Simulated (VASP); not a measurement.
A cell of C (diamond) near equilibrium:

```
CELL_PARAMETERS angstrom
      0.00000     1.78672     1.78672
      1.78672     0.00000     1.78672
      1.78672     1.78672     0.00000
ATOMIC_POSITIONS crystal
  C  0.00000 0.00000 0.00000
  C  0.25000 0.25000 0.25000
```

Level of theory: PBE GGA, VASP's PBE PAW potentials (set 64) (plane waves; VASP).

| run | ΔE (meV/atom) | σxx | σyy | σzz | largest shear component, with its sign (GPa) | largest force (eV/Å) | gap (eV) |
|---|---|---|---|---|---|---|---|
| as it is | 0.0 | -0.68 | -0.68 | -0.68 | 0.00 | 0.000 | 4.14 |
| after one change | 51.5 | 0.36 | 1.67 | 1.67 | -2.97 | 2.729 | 2.89 |
Stress is in GPa, positive when the cell is compressed; gaps are those on the k-mesh, and 0.00 means metallic.

**Question.** Which change was made?
(A) atom 1 (C) moved by -0.050 Å along y
(B) atom 1 (C) moved by -0.075 Å along x
(C) uniaxial strain of -1.0 % along x
(D) uniaxial strain of +2.0 % along y

**Answer.** B, atom 1 (C) moved by -0.075 Å along x

The compound is C in the diamond structure.
